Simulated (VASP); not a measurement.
Here is a VASP 6.6.1 calculation.

Contents of INCAR:

```
SYSTEM = Al2BO6
PREC = Accurate
ENCUT = 520
EDIFF = 1E-6
ISMEAR = -1
SIGMA = 0.1
LREAL = .False.
LASPH = .True.
NELM = 100
ALGO = Fast
ISIF = 2
LWAVE = .False.
LCHARG = .False.
GGA = PE
NELECT = 44.0
NBANDS = 32
```

File KPOINTS:

```
Automatic mesh
0
Gamma
  5 5 4
  0 0.5 0.5
```

POSCAR

```
Al2BO6
1.0
    4.5506700000     -0.0100780000     -0.0207290000
   -2.2840630000      3.9299960000      0.0242630000
   -2.2995210000      1.3298300000      4.6195900000
Al B O
2 1 6
Direct
    0.0127960000      0.0155410000      0.0210420000
    0.4793040000      0.5037140000      0.4840610000
    0.2259920000      0.7320730000      0.7499550000
    0.9560850000      0.7508860000      0.7694670000
    0.2247120000      0.4353140000      0.7390580000
    0.5700690000      0.0747430000      0.7514120000
    0.0355290000      0.2046010000      0.2331980000
    0.7357600000      0.5512570000      0.2423460000
    0.4246110000      0.9504250000      0.2498520000
```

Potentials or basis: VASP PAW PBE potentials, release 64 (Al, B, O).

Run with:

```sh
$ cat potpaw_PBE.64/Al/POTCAR potpaw_PBE.64/B/POTCAR potpaw_PBE.64/O/POTCAR > POTCAR
$ mpirun -np 1 vasp_std > vasp.out
```

Problem. What does it give for the band gap on the k mesh?

Solution. None (metal or under the smearing width).

Problem. Predict the largest force.

Solution. 5.910 eV/Å.

Forces in eV/Å, atoms in the order of the input:
```
Al   1.641 -3.577 -4.409
Al   0.103 -0.264  0.797
B    2.308  2.277  0.072
O   -1.852 -0.322 -0.311
O    0.790  0.452 -0.380
O   -1.334 -2.256 -0.393
O   -1.403  3.423  3.494
O   -0.910  0.595  0.451
O    0.658 -0.327  0.679
```

Caveat: the cell carries a net charge on a neutralising background, which shifts energy and pressure; the cell is charged against a uniform background, so pressure and absolute levels hang on convention.

Timing: the PBE single point behind this (9 atoms in its input) took 74 s of wall time on one MPI rank of Intel Xeon 6975P-C (Granite Rapids). The host was shared with other jobs.
